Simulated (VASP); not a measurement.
# AgHPd (P4/mmm) in VASP: single point with r2SCAN

Aim: the single point of AgHPd with r2SCAN.

Everything below comes from runs of VASP 6.6.1. Logs are shortened: lines on timing, memory, paths and dates and some standing lists are left out, and cuts for length are marked.

## (1) The cell of the first run

The structure is tetragonal, space group P4/mmm (No. 123). The conventional cell has a = 2.916 Å, b = 2.916 Å, c = 4.097 Å, α = 90.00°, β = 90.00°, γ = 90.00°. Ag (site symmetry 4/mmm) has 2 H at 2.05 Å within 2.7 Å. Within 2.7 Å of H (site symmetry 4/mmm) lie 2 Ag at 2.05 Å and 4 Pd at 2.06 Å. Within 2.7 Å of Pd (site symmetry 4/mmm) lie 4 H at 2.06 Å.

## (2) Single point, r2SCAN

File POSCAR:

```
AgHPd
1.0
    2.9164500000      0.0000000000      0.0000000000
    0.0000000000      2.9164500000      0.0000000000
    0.0000000000      0.0000000000      4.0967400000
Ag H Pd
1 1 1
Direct
    0.5000000000      0.5000000000      0.5000000000
    0.5000000000      0.5000000000      0.0000000000
    0.0000000000      0.0000000000      0.0000000000
```

File INCAR.step1:

```
PREC = Accurate ; ENCUT = 520
ISMEAR = 0 ; SIGMA = 0.1
LREAL = F ; LASPH = T
NELM = 80 ; NBANDS = 18
GGA = PE ; ALGO = Normal
EDIFF = 1E-4 ; LWAVE = T
LCHARG = F
```

File INCAR.step2:

```
PREC = Accurate ; ENCUT = 520
EDIFF = 1E-7 ; ISMEAR = 0
SIGMA = 0.1 ; LREAL = F
LASPH = T ; NELM = 80
ALGO = Normal ; ISIF = 2
LWAVE = F ; LCHARG = F
METAGGA = R2SCAN ; LMIXTAU = T
NBANDS = 18 ; ISTART = 1
```

File KPOINTS:

```
regular mesh
0
Gamma
  6 6 4
```

Potentials or basis: VASP PAW PBE potentials, release 64 (Ag, H, Pd).

On the command line:

```sh
$ cat potpaw_PBE.64/Ag/POTCAR potpaw_PBE.64/H/POTCAR potpaw_PBE.64/Pd/POTCAR > POTCAR
$ cp INCAR.step1 INCAR
$ mpirun -np 1 vasp_std > vasp.out
$ cp INCAR.step2 INCAR
$ mpirun -np 1 vasp_std > vasp.out
```

OUTCAR:

```text
PREC = Accurate
   ENCUT = 520
   EDIFF = 1E-7
   ISMEAR = 0
   LREAL = F
   LASPH = T
   NELM = 80
   ISIF = 2
   METAGGA = R2SCAN
   ISTART = 1

 ion  position               nearest neighbor table
   1  0.500  0.500  0.500-   2 2.05   2 2.05   3 2.91   3 2.91   3 2.91   3 2.91   3 2.91   3 2.91
                             3 2.91   3 2.91
   2  0.500  0.500  0.000-   1 2.05   1 2.05   3 2.06   3 2.06   3 2.06   3 2.06
   3  0.000  0.000  0.000-   2 2.06   2 2.06   2 2.06   2 2.06   1 2.91   1 2.91   1 2.91   1 2.91
                             1 2.91   1 2.91   1 2.91   1 2.91

  LATTYP: Found a simple tetragonal cell.
 ALAT       =     2.9164500000
 C/A-ratio  =     1.4047009206

  Lattice vectors:

 A1 = (   2.9164500000,   0.0000000000,   0.0000000000)
 A2 = (   0.0000000000,   2.9164500000,   0.0000000000)
 A3 = (   0.0000000000,   0.0000000000,   4.0967400000)

Analysis of symmetry for initial positions (statically):
=====================================================================
 Subroutine PRICEL returns:
 Original cell was already a primitive cell.

 Routine SETGRP: Setting up the symmetry group for a
 simple tetragonal supercell.

 Subroutine GETGRP returns: Found 16 space group operations
 (whereof 16 operations were pure point group operations)
 out of a pool of 16 trial point group operations.

The static configuration has the point symmetry D_4h.

Analysis of symmetry for dynamics (positions and initial velocities):
=====================================================================
 Subroutine PRICEL returns:
 Original cell was already a primitive cell.

 Routine SETGRP: Setting up the symmetry group for a
 simple tetragonal supercell.

 Subroutine GETGRP returns: Found 16 space group operations
 (whereof 16 operations were pure point group operations)
 out of a pool of 16 trial point group operations.

The dynamic configuration has the point symmetry D_4h.

 Subroutine INISYM returns: Found 16 space group operations
 (whereof 16 operations are pure point group operations),
 and found     1 'primitive' translations

----------------------------------------------------------------------------------------

                                     Primitive cell

  volume of cell :      34.8456

  direct lattice vectors                    reciprocal lattice vectors
     2.916450000  0.000000000  0.000000000     0.342882614  0.000000000  0.000000000
     0.000000000  2.916450000  0.000000000     0.000000000  0.342882614  0.000000000
     0.000000000  0.000000000  4.096740000     0.000000000  0.000000000  0.244096526

  length of vectors
     2.916450000  2.916450000  4.096740000     0.342882614  0.342882614  0.244096526

  position of ions in fractional coordinates (direct lattice)
     0.500000000  0.500000000  0.500000000
     0.500000000  0.500000000  0.000000000
     0.000000000  0.000000000  0.000000000

  ion indices of the primitive-cell ions
   primitive index   ion index
                 1           1
                 2           2
                 3           3

----------------------------------------------------------------------------------------

 KPOINTS: regular mesh

Automatic generation of k-mesh.
 Grid dimensions read from file:
 generate k-points for:    6    6    4

 Generating k-lattice:

  Cartesian coordinates                     Fractional coordinates (reciprocal lattice)
     0.057147102  0.000000000  0.000000000     0.166666667  0.000000000  0.000000000
     0.000000000  0.057147102  0.000000000     0.000000000  0.166666667  0.000000000
     0.000000000  0.000000000  0.061024131     0.000000000  0.000000000  0.250000000

  Length of vectors
     0.057147102  0.057147102  0.061024131

  Shift w.r.t. Gamma in fractional coordinates (k-lattice)
     0.000000000  0.000000000  0.000000000

 Subroutine IBZKPT returns following result:
 ===========================================

 Found     30 irreducible k-points:

 Following reciprocal coordinates:
            Coordinates               Weight
  0.000000  0.000000  0.000000      1.000000
  0.166667  0.000000  0.000000      4.000000
  0.333333  0.000000  0.000000      4.000000
  0.500000  0.000000  0.000000      2.000000
  0.166667  0.166667  0.000000      4.000000
  0.333333  0.166667  0.000000      8.000000
[... 16 lines left out ...]
  0.333333  0.000000  0.500000      4.000000
  0.500000  0.000000  0.500000      2.000000
 [... further k-points ...]
   k-points           NKPTS =     30   k-points in BZ     NKDIM =     30   number of bands    NBANDS=     18
   number of dos      NEDOS =    301   number of ions     NIONS =      3
   total plane-waves  NPLWV =  17280
   dimension x,y,z NGX =    24 NGY =   24 NGZ =   30
   dimension x,y,z NGXF=    48 NGYF=   48 NGZF=   60
   ions per type =               1   1   1
   NGX,Y,Z   is equivalent  to a cutoff of  13.68, 13.68, 12.17 a.u.
   NGXF,Y,Z  is equivalent  to a cutoff of  27.36, 27.36, 24.35 a.u.
 SYSTEM =  unknown system
   PREC   = accura    normal or accurate (medium, high low for compatibility)
   ISTART =      1    job   : 0-new  1-cont  2-samecut
   ICHARG =      0    charge: 1-file 2-atom 10-const
   ISPIN  =      1    spin polarized calculation?
   LNONCOLLINEAR =      F non collinear calculations
   LSORBIT =      F    spin-orbit coupling
   LASPH  =      T    aspherical Exc in radial PAW
   ENCUT  =  520.0 eV  38.22 Ry    6.18 a.u.   5.42  5.42  7.62*2*pi/ulx,y,z
   NELM   =     80;   NELMIN=  2; NELMDL=  0     # of ELM steps
   EDIFF  = 0.1E-06   stopping-criterion for ELM
   LREAL  =      F    real-space projection
   EDIFFG = 0.1E-05   stopping-criterion for IOM
   NSW    =      0    number of steps for IOM
   IBRION =     -1    ionic relax: 0-MD 1-quasi-New 2-CG
   NFREE  =      0    steps in history (QN), initial steepest desc. (CG)
   ISIF   =      2    stress and relaxation
   ISYM   =      2    0-nonsym 1-usesym 2-fastsym
   POTIM  = 0.5000    time-step for ionic-motion
   TEBEG  =    0.0;   TEEND  =   0.0 temperature during run
   PSTRESS=    0.0 pullay stress
   NELECT =      22.0000    total number of electrons
   NUPDOWN=      -1.0000    fix difference up-down
   EMIN   =  10.00;   EMAX   =-10.00  energy-range for DOS
   EFERMI =   0.00;   METHOD = LEGACY
   ISMEAR =     0;   SIGMA  =   0.10  broadening in eV -4-tet -1-fermi 0-gaus
   EFERMI_NEDOS =   21; number of points for ismear=-14 and -15
   IALGO  =     38    algorithm
   IMIX   =      4    mixing-type and parameters
     AMIX     =   0.40;   BMIX     =  1.00
     AMIX_MAG =   1.60;   BMIX_MAG =  1.00
  volume/ion in A,a.u.               =      11.62        78.38
  Fermi-wavevector in a.u.,A,eV,Ry     =   1.404429  2.653987 26.836428  1.972422
  Thomas-Fermi vector in A             =   2.526992
   LORBIT       =      0    0 simple, 1 ext, 2 COOP (PROOUT), +10 PAW based schemes
   METAGGA = R2SCAN    functional components
   LHFCALC =     F    Hartree Fock is set to
   AEXX    =    0.0000 exact exchange contribution
   IVDW    =     0    specifies the selected vdW correction
   LEPSILON=     F    determine dielectric tensor
   LRPA    =     F    only Hartree local field effects (RPA)
 non-spin polarized calculation
 Gauss-broadening in eV      SIGMA  =   0.10
  energy-cutoff  :      520.00
  volume of cell :       34.85
 maximum number of plane-waves:       954
 NGX is ok and might be reduce to    24
   NGX = 11   NGY = 11   NGZ = 15

 number of electron      22.0000000 magnetization

 Free energy of the ion-electron system (eV)
  ---------------------------------------------------
  ext. energy  EPLUGINS =         0.00000000
  ---------------------------------------------------
  free energy    TOTEN  =       -47.93550528 eV

  energy without entropy =      -47.92936232  energy(sigma->0) =      -47.93243380

 E-fermi :   8.8835     XC(G=0): -13.3006

 val. band max:        8.8731668291   @ k =   0.5000   0.3333   0.0000
 cond. band min:       8.8859802388   @ k =   0.1667   0.0000   0.2500
 fundamental gap:      0.0128134097
 Fermi energy:         8.8835252662

 k-point     1 :       0.0000    0.0000    0.0000
  band No.  band energies     occupation
      1      -1.5147      2.00000
      2       2.0876      2.00000
      3       2.5712      2.00000
      4       4.1062      2.00000
      5       4.1062      2.00000
      6       4.7773      2.00000
[... 10 lines left out ...]
     17      25.1792      0.00000
     18      26.6713      0.00000

 k-point     2 :       0.1667    0.0000    0.0000
  band No.  band energies     occupation
      1      -1.0352      2.00000
      2       2.4368      2.00000
      3       2.8690      2.00000
      4       3.9055      2.00000
      5       4.2173      2.00000
      6       4.7778      2.00000
[... 10 lines left out ...]
     17      24.9930      0.00000
     18      25.8281      0.00000

 k-point     3 :       0.3333    0.0000    0.0000
  band No.  band energies     occupation
      1       0.1313      2.00000
      2       2.9525      2.00000
      3       3.5233      2.00000
      4       3.7975      2.00000
      5       4.4596      2.00000
      6       4.4700      2.00000
[... 10 lines left out ...]
     17      23.0075      0.00000
     18      24.2023      0.00000

 k-point     4 :       0.5000    0.0000    0.0000
  band No.  band energies     occupation
      1       0.9141      2.00000
      2       3.1840      2.00000
      3       3.3407      2.00000
      4       4.1359      2.00000
      5       4.3088      2.00000
      6       4.6185      2.00000
[... 10 lines left out ...]
     17      23.0061      0.00000
     18      26.3084      0.00000

 k-point     5 :       0.1667    0.1667    0.0000
  band No.  band energies     occupation
      1      -0.6553      2.00000
      2       2.8081      2.00000
      3       3.1087      2.00000
      4       3.7251      2.00000
      5       4.1306      2.00000
      6       4.5893      2.00000
[... 10 lines left out ...]
     17      25.3681      0.00000
     18      25.5107      0.00000

 k-point     6 :       0.3333    0.1667    0.0000
  band No.  band energies     occupation
      1       0.1559      2.00000
      2       3.2729      2.00000
      3       3.3462      2.00000
      4       3.6904      2.00000
      5       3.8519      2.00000
      6       4.6449      2.00000
[... 10 lines left out ...]
     17      22.2290      0.00000
     18      24.0131      0.00000

 k-point     7 :       0.5000    0.1667    0.0000
  band No.  band energies     occupation
      1       0.5885      2.00000
      2       3.1600      2.00000
      3       3.4488      2.00000
      4       3.6740      2.00000
      5       3.7005      2.00000
      6       4.9063      2.00000
[... 10 lines left out ...]
     17      20.2121      0.00000
     18      22.4243      0.00000

 k-point     8 :       0.3333    0.3333    0.0000
  band No.  band energies     occupation
      1       0.0932      2.00000
      2       2.8808      2.00000
      3       2.9999      2.00000
      4       3.1742      2.00000
      5       4.5535      2.00000
      6       5.4001      2.00000
[... 10 lines left out ...]
     17      21.2764      0.00000
     18      21.4146      0.00000
[... 229 lines left out ...]
     17      20.3210      0.00000
     18      21.6006      0.00000

 k-point    20 :       0.5000    0.5000    0.2500
  band No.  band energies     occupation
      1       0.2277      2.00000
      2       2.6042      2.00000
      3       2.9183      2.00000
      4       2.9183      2.00000
      5       5.1766      2.00000
      6       5.6421      2.00000
[... 10 lines left out ...]
     17      17.8740      0.00000
     18      18.8583      0.00000

 k-point    21 :       0.0000    0.0000    0.5000
  band No.  band energies     occupation
      1      -0.3210      2.00000
      2       2.7368      2.00000
      3       2.9081      2.00000
      4       4.3266      2.00000
      5       4.4385      2.00000
      6       4.4385      2.00000
[... 10 lines left out ...]
     17      23.9954      0.00000
     18      24.0459      0.00000

 k-point    22 :       0.1667    0.0000    0.5000
  band No.  band energies     occupation
      1       0.1672      2.00000
      2       2.8402      2.00000
      3       3.3548      2.00000
      4       3.7849      2.00000
      5       4.2168      2.00000
      6       4.3509      2.00000
[... 10 lines left out ...]
     17      24.4471      0.00000
     18      24.5900      0.00000

 k-point    23 :       0.3333    0.0000    0.5000
  band No.  band energies     occupation
      1       1.3812      2.00000
      2       2.7486      2.00000
      3       3.1737      2.00000
      4       3.6620      2.00000
      5       4.1484      2.00000
      6       4.2194      2.00000
[... 10 lines left out ...]
     17      25.7159      0.00000
     18      25.8936      0.00000

 k-point    24 :       0.5000    0.0000    0.5000
  band No.  band energies     occupation
      1       2.2790      2.00000
      2       2.6440      2.00000
      3       2.8913      2.00000
      4       3.6293      2.00000
      5       4.0147      2.00000
      6       4.0358      2.00000
[... 10 lines left out ...]
     17      26.6268      0.00000
     18      26.8604      0.00000

 [... further k-points ...]
[... 5 lines left out ...]
  --------------------------------------------------------------------------------------
  -------------------------------------------------------------------------------------
  Total       -0.9381699     -0.9381699      0.9766232      0.0000000      0.0000000      0.0000000
  in kB      -43.1364721    -43.1364721     44.9045285      0.0000000      0.0000000      0.0000000
  external PRESSURE =     -13.7894719 kB  Pullay stress =       0.0000000 kB

 VOLUME and BASIS-vectors are now :
 -----------------------------------------------------------------------------
  energy-cutoff  :      520.00
  volume of cell :       34.85
      direct lattice vectors                 reciprocal lattice vectors
     2.916450000  0.000000000  0.000000000     0.342882614  0.000000000  0.000000000
     0.000000000  2.916450000  0.000000000     0.000000000  0.342882614  0.000000000
     0.000000000  0.000000000  4.096740000     0.000000000  0.000000000  0.244096526

 POSITION                                       TOTAL-FORCE (eV/Angst)
 -----------------------------------------------------------------------------------
      1.45823      1.45823      2.04837         0.000000      0.000000      0.000000
      1.45823      1.45823      0.00000         0.000000      0.000000      0.000000
      0.00000      0.00000      0.00000         0.000000      0.000000      0.000000
 -----------------------------------------------------------------------------------
    total drift:                                0.000000      0.000000     -0.000000

  FREE ENERGIE OF THE ION-ELECTRON SYSTEM (eV)
  ---------------------------------------------------
  free  energy   TOTEN  =       -47.9355052792 eV

  energy  without entropy=      -47.9293623224  energy(sigma->0) =      -47.93243380
```

Run time: 52 s. Hardware: 1 thread of Intel Xeon Platinum 8259CL at 2.50GHz (Skylake/Cascade Lake), shared host; peak memory 0.16 GiB.

What came out:

```
Free energy            : -47.9355 eV
Pressure               : -1.4 GPa
Band gap on the k mesh : zero (band 11 reaches 12.07 eV, above the bottom of band 12 at 6.92 eV)
```

Stress tensor (GPa, compression positive):
```
-4.31  0.00  0.00
 0.00 -4.31  0.00
 0.00  0.00  4.49
```

Caveat: the k points lie up to 0.38 Å⁻¹ apart; the PAW data sets were made with another functional, which shifts forces and pressure a little.
